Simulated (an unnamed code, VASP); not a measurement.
# PbF2 in two plane-wave programs, part 2 of 2

Aim: how closely do two programs agree when they are given the same cell, functional and k mesh? The cell is taken from a series of runs on this material, whose earlier steps may have relaxed, scaled, displaced or heated it; both programs get it as it stands.

VASP 6.6.1 and the unnamed code.

So far: The starting structure; VASP: zone-centre phonons, PBEsol.

### 3. The unnamed code: zone-centre phonons, PBEsol

Level of this step: the unnamed code beside VASP: Kohn-Sham DFT, plane waves, PBEsol (unnamed code).

The unnamed code runs on its default PAW (the set named soft_2) files.

The same cell, functional and mesh now go to the unnamed code, which takes its cutoff from its data sets.

File input.yaml:

```yaml
crystal:
  lattice:
    - [3.9217949026, 0.0, 0.0]
    - [-1.9608974513, 3.3963740141, 0.0]
    - [0.0, 0.0, 27.6]
  atoms:
    - { symbol: Pb, position: [0.0, 0.0, 0.3623188406] }
    - { symbol: F, position: [0.3333333333, 0.6666666667, 0.3980907034] }
    - { symbol: F, position: [0.6666666667, 0.3333333333, 0.3265469778] }
  periodic: [true, true, false]
kpoints:
  mp_grid: { grid: [9, 9, 1] }
hamiltonian:
  xc: pbesol
scf:
  occupations: { method: fixed }
output:
  eigenvalues: true
phonons:
  method: dfpt
  qmesh: [3, 3, 1]
  temperatures: { t_max: 1000, t_step: 50 }
  qpath:
    path:
      - [0.0, 0.0, 0.0]
      - [0.5, 0.0, 0.0]
      - [0.33333333, 0.33333333, 0.0]
      - [0.0, 0.0, 0.0]
    npoints: 10
  isolated: true
  non_analytic_term:
    high_frequency_dielectric_tensor: [[1.3774, 0.0, 0.0], [0.0, 1.3774, 0.0], [0.0, 0.0, 1.0926]]
    born_effective_charges:
      - { species: Pb, tensor: [[3.7234, 0.0, 0.0], [0.0, 3.7234, 0.0], [0.0, 0.0, 0.6823]] }
      - { species: F, tensor: [[-1.8617, 0.0, 0.0], [0.0, -1.8617, 0.0], [0.0, 0.0, -0.3411]] }
      - { species: F, tensor: [[-1.8617, 0.0, 0.0], [0.0, -1.8617, 0.0], [0.0, 0.0, -0.3411]] }
    source: "zone-centre run at this cell"
```

On the command line:

```sh
$ dft run input.yaml --threads 8 --pin off --max-ram 14336MiB --backend cpu --events-out ev --progress --plain --runs-dir out
```

Numbers of over 12 decimals in the logs are rounded to 6 here.

The log of the run:

```text
Warning: phonons: the dynamical matrix that this run interpolates holds no multipole term above the dipole-dipole one, and a site of this crystal is no centre of inversion, so its interpolated transverse optical and acoustic branches and sound speeds can stay off near Gamma, and the density of states and the thermodynamics with them. What a run solves at a wave vector of phonons.qpoints, Gamma apart, where the deck admits one, is free of this, and under fd what a larger phonons.supercell samples
Warning: crystal.symmetry: narrowed to the stabiliser of the run's FFT grids — unitary ops 12 → 6. A phonons.method: dfpt run fills in the rows of the dynamical matrix that it does not solve by its symmetry operations, which is exact only for operations that map its FFT grids onto themselves: filled in by any other, the frequencies could depend on the order in which like atoms are typed, or, by more than the grids' own error, on where the crystal sits among the grids' points. Excluded: 6 operations. The run can therefore solve more perturbations, solve them on more k-points, or both, and cost more. [rest of the remark cut]
Engine: dft, x86_64-unknown-linux-gnu
Pseudopotentials: kind: paw
Pseudopotential: Pb, paw, valence charge 14, recommended cutoff 420 eV (normal), Pb.paw
Pseudopotential: F, paw, valence charge 7, recommended cutoff 420 eV (normal), F.paw
Functional definition: PBEsol
  exchange = pbesol_x
  correlation = pbesol_c
Crystal: 3 atoms, lattice volume = 367.629 Å³
Basis set: ecut = 420 eV, 7257 PW (Γ), exchange–correlation on 54×54×384 points (8 copies of the dense FFT grid, shifted against one another)
Bands: 18, of which v1, the nominal top of the filled ones, is band 14 counted from 1 (13 counted from 0)
Symmetry: 12 space group operations
k-points: 12 of 81 (irreducible under 6 space group operations, time reversal used)
Non-local potential: Pb, projectors of the file, l = 0: 2, l = 1: 2, l = 2: 2, l = 3: 2
Non-local potential: F, projectors of the file, l = 0: 2, l = 1: 2, l = 2: 1
PAW form: soft (Blöchl's): semilocal exchange-correlation on the pseudo side does not see the compensation charge
PAW frozen core: Pb, regenerated for the run's functional, and the local potential with it (the file was generated under x = pbe(κ = 0.804, μ = 0.219515), c = pbe(β = 0.066725))
PAW frozen core: F, regenerated for the run's functional, and the local potential with it (the file was generated under x = pbe(κ = 0.804, μ = 0.219515), c = pbe(β = 0.066725))
PAW one-centre angular grid: Pb, 590 points (default); XC on 64 Gauss nodes
PAW one-centre angular grid: F, 110 points (default); XC on 64 Gauss nodes
Initial density: superposition of atomic densities (neutral atoms: chi_scale 0, normalization atom), corrected by the library's trained network
Initial wavefunctions: pseudopotential atomic-orbital guess
Functional: x = pbesol(κ = 0.804, μ = 0.123457), c = pbesol(β = 0.046)
SCF iter   1: F=—  HF=-13356.755423 eV  |F-HF|=—  |Δ(HF+E_count)|=         —  Δρ=4.14e-3  dr2=3.98e-2  ethr=1.77e-3  ⟨swp⟩=6.1  Hψ=1153  notcnv=0  defer=23
preconditioner: auto → none  [insulator: Δε(μ)=3.243 eV  Ē_g=16.120 eV  n_scr=14 (ndim 8)  ℏωp=10.2 eV  f_vac=0.826  ε∞_Penn≈1.4]
SCF iter   2: F=—  HF=-13356.751900 eV  |F-HF|=—  |Δ(HF+E_count)|=   3.52e-3  Δρ=2.70e-3  dr2=1.89e-2  ethr=1.42e-4  ⟨swp⟩=3.0  Hψ=564  notcnv=0  defer=23
SCF iter   3: F=—  HF=-13356.746779 eV  |F-HF|=—  |Δ(HF+E_count)|=   5.12e-3  Δρ=3.03e-4  dr2=2.29e-4  ethr=6.76e-5  ⟨swp⟩=2.8  Hψ=381  notcnv=0  defer=23
SCF iter   4: F=—  HF=-13356.747066 eV  |F-HF|=—  |Δ(HF+E_count)|=   2.87e-4  Δρ=8.55e-5  dr2=2.35e-5  ethr=8.18e-7  ⟨swp⟩=2.9  Hψ=470  notcnv=0  defer=24
SCF iter   5: F=—  HF=-13356.747067 eV  |F-HF|=—  |Δ(HF+E_count)|=   1.62e-6  Δρ=4.18e-5  dr2=5.73e-6  ethr=8.38e-8  ⟨swp⟩=3.2  Hψ=495  notcnv=0  defer=24
SCF iter   6: F=—  HF=-13356.747068 eV  |F-HF|=—  |Δ(HF+E_count)|=   3.21e-7  Δρ=5.63e-6  dr2=8.96e-8  ethr=2.05e-8  ⟨swp⟩=2.3  Hψ=392  notcnv=0  defer=23
SCF iter   7: F=—  HF=-13356.747139 eV  |F-HF|=—  |Δ(HF+E_count)|=   7.12e-5  Δρ=1.24e-6  dr2=3.77e-9  ethr=3.20e-10  ⟨swp⟩=3.1  Hψ=478  notcnv=0  defer=23
SCF iter   8: F=—  HF=-13356.747139 eV  |F-HF|=—  |Δ(HF+E_count)|=  1.29e-10  Δρ=2.95e-7  dr2=2.85e-10  ethr=1.35e-11  ⟨swp⟩=2.8  Hψ=409  notcnv=0  defer=23
SCF iter   9: F=-13356.747139 eV  HF=-13356.747139 eV  |F-HF|=3.64e-12  |Δ(HF+E_count)|=  2.91e-11  Δρ=2.94e-8  dr2=1.38e-12  ethr=1.00e-12  ⟨swp⟩=18.9  Hψ=2257  notcnv=0
SCF 1 converged in 9 iterations: F = -13356.747139 eV  dr2 = 1.38e-12
  greatest PAW one-centre occupation: 0.984 electrons in one spin orbital (limit 2), on the Pb atom at site 0 (counted from 0), in its partial waves of l = 2
NSCF: frozen V_eff on 12 k-points
NSCF: frozen V_eff on 25 k-points
DFPT response loops at q = (0, 0, 0) (fractional): preconditioner auto → none (the input reference at scf.mixing.eps_inf says where Resta's filter doesn't serve); β = 0.50; Broyden in place of MSR1
NSCF: frozen V_eff on 90 k-points
DFPT response loops at q = (0, 0.333333, 0) (fractional): mixed as the last ones told, above
NSCF: frozen V_eff on 90 k-points
DFPT response loops at q = (0.333333, 0.333333, 0) (fractional): mixed as the last ones told, above
SCF converged after 9 iterations
Free energy (F): -13356.747139 eV
Harris-Foulkes:  -13356.747139 eV  (|F-HF|=3.64e-12)
Internal energy: -13356.747139 eV  (E = F + TS)
E sigma→0 (E₀):  -13356.747139 eV
Fermi energy:    -6.861667 eV
--- Per-component energies (eV) ---
  E_band       = -463.299474
  E_kinetic    = 697.056977
  E_local      = -33885.540201  (includes V_loc(G=0)·N_el)
  E_nonlocal   = 499.944352
  E_hartree    = 16510.040394
  E_xc         = -376.673824
  E_vxc        = -335.594921  (∫ρ·V_xc dr)
  E_paw        = -10638.397669  (= ΣΔE_a)
  E_vpaw       = -459.250475  (= ΣTr[D̂ρ^β])
  E_aug_tail   = 0.004039  (compensation charges beyond the density's cutoff)
  E_ewald      = 13836.671791
  E_core_change = 0.147002  (= ΣΔE_core)
  E_smearing   = -0.000000  (= −TS)
  E_closure    = 0.000000  (closes the sum)
  Σ components = -13356.747139   (vs F -13356.747139, Δ=0.00e0)
--- Band table (eV; the first three rows and the last of 12) ---
  k-point 0: bands = [... 10 lower, -9.2756, -9.2756, -8.9511, -8.3962, -3.5046, -0.3195 (-0.3234°), 0.0193, 0.5166]
  k-point 1: bands = [... 10 lower, -9.2536, -9.1781, -8.8960, -8.2245, -3.3196, -0.3657 (-0.3664°), 0.1782, 0.2953]
  k-point 2: bands = [... 10 lower, -9.2063, -9.0725, -8.8455, -7.8056, -2.8636, -0.9443 (-0.9443°), 0.4917, 0.6494]
  k-point 11: bands = [... 10 lower, -9.6674, -8.8011, -8.8011, -6.8617, -1.3854, -0.7318, -0.7318, 3.1463]
  ° read free of the cell's end (the report's vacuum.weakly_bound_levels)
--- Phonons (Γ-DFPT): 6 representative perturbations + reference (Σ response iterations 26) ---
  ASR residual: 7.847e-5 → 0.000e0 eV/Å²; symmetrization residual: 4.372e-6 eV/Å²
  The last average, over the group as it would stand without the narrowing to the FFT grids, took up to 1.284e-6 eV/Å² of the zone centre's force constants
  ASR residual per site (eV/Å²): 7.85e-5 3.41e-5 3.32e-5
  Γ frequencies (cm⁻¹): 0.00 0.00 0.00 98.78 98.78 231.53 231.76 244.77 244.77
--- Phonons (arbitrary-q DFPT): 3 irreducible q on the 3×3×1 mesh ---
  q = [0.0000, 0.0000, 0.0000] (star 1, of the zone-centre solve; hermiticity 1.38e-6, symmetrization 7.01e-13, taken by the last average 2.03e-7): -0.00 -0.00 0.00 98.78 98.78 231.53 231.76 244.77 244.77
  q = [0.0000, 0.3333, 0.0000] (star 6, 9 solved perturbations on 45 of 81 k-point pairs; hermiticity 9.71e-7, symmetrization 7.82e-11, taken by the last average 1.25e-7): -26.53 47.15 87.65 97.22 143.98 197.83 204.32 217.29 318.90
  q = [0.3333, 0.3333, 0.0000] (star 2, 6 solved perturbations in 192 linear systems a pass and spin channel, the states on 45 of 81 k-point pairs; hermiticity 1.09e-6, symmetrization 1.48e-7, taken by the last average 1.93e-7): -57.35 92.39 92.39 94.77 159.67 159.67 190.94 190.94 316.22
  sum rule: each row above includes the acoustic sum rule's correction from the zone centre's row sums; it moved no ω² by more than (0.70 cm⁻¹)²
  mesh force constants: q→R imaginary residual 1.65e-16; ASR residual 7.847e-5 → 0.000e0 eV/Å²; symmetrization residual 4.441e-15 eV/Å²
  interpolated dispersion: 31 rows × 9 modes
  density of states and harmonic sums: on the 18×18×1 q-mesh, interpolated from the force constants of a 3×3×1 supercell (with the dipole–dipole term of supplied tensors)
  largest difference from the sums on the solved wave vectors: F 1.54e-1 eV, S 1.95e-4 and C_V 4.09e-5 eV/K
  zero-point energy: 0.081601 eV/cell   skipped modes (ω ≤ 0): 29, of them read as no rigid motion or as one in doubt: 26 (7.377e-1 modes/cell left out, lowest -68.70 cm⁻¹)   left out of the sums: 8.30e-2 of the cell's modes: C_V's classical limit lies that fraction below 3 k_B per atom; for a crystal, a wire or a layer, F and S can be off by more, and a phonons.interpolated_qmesh denser along its periods is the remedy for the sampling
```

It took 50 s on 8 threads of Intel Xeon Platinum 8488C (Sapphire Rapids), shared host; peak memory 1.6 GiB.

Reading the cycles: dr2 is the Hartree energy of the density residual (eV), the measure of convergence; HF is the Harris–Foulkes estimate of the energy, which meets the free energy F at convergence.

### 4. Comparison

Known differences besides the potentials themselves: fixed occupations in the unnamed code, narrow Gaussian smearing in VASP; the unnamed code cuts the interaction across the vacuum, VASP repeats the sheet without a dipole correction; VASP's run holds the zone centre alone; the cutoff is 420 eV in the unnamed code and 600 eV in VASP; the unnamed code makes its cores anew for this functional, VASP keeps those of its PBE data sets. Total energies have different zeros and are not compared.

The two programs side by side:

```tsv
quantity	unnamed code	VASP	difference
optical mode 1 to 2 (cm⁻¹)	98.8	103.5	-4.60 %
optical mode 3 (cm⁻¹)	231.5	227.9	+1.57 %
optical mode 4 (cm⁻¹)	231.8	232.3	-0.25 %
optical mode 5 to 6 (cm⁻¹)	244.8	246.2	-0.58 %
```

Modes are paired by rising frequency, not by their patterns, so a pair may set unlike modes beside each other; they are those without the splitting of longitudinal modes. Where the cell holds vacuum, a pressure given here is an average over it and none of the material.

### 5. What came out

```json
{
  "r.m.s. difference of the optical zone-centre modes, each program's sorted by frequency (zone-centre phonons, PBEsol)": "3.2 cm⁻¹",
  "difference in optical mode 1 to 2 (zone-centre phonons, PBEsol)": "-4.6 %"
}
```

**Reading.** The r.m.s. difference of the optical zone-centre modes, each program's sorted by frequency is 3.2 cm⁻¹ (zone-centre phonons, PBEsol). Among the rows given in per cent, the largest difference of the zone-centre phonons, PBEsol pair is in optical mode 1 to 2, -4.6 %. How closely two codes agree says nothing of how well the functional describes the real material.

[Lines on the potential files, build, host, timing and source positions are cut from VASP's logs without a mark.]

[Logs are printed without paths, hosts, clocks, repeated set-up lines and the standing remarks that a program may print on its own settings, such as how far it seeks lower states.]

[Hosts, paths, dates, database ids (printed as entryN), source tags and the programs' standing remarks are cut or masked in the printed files.]

[VASP runs that did not converge can be left out without a line of their own.]
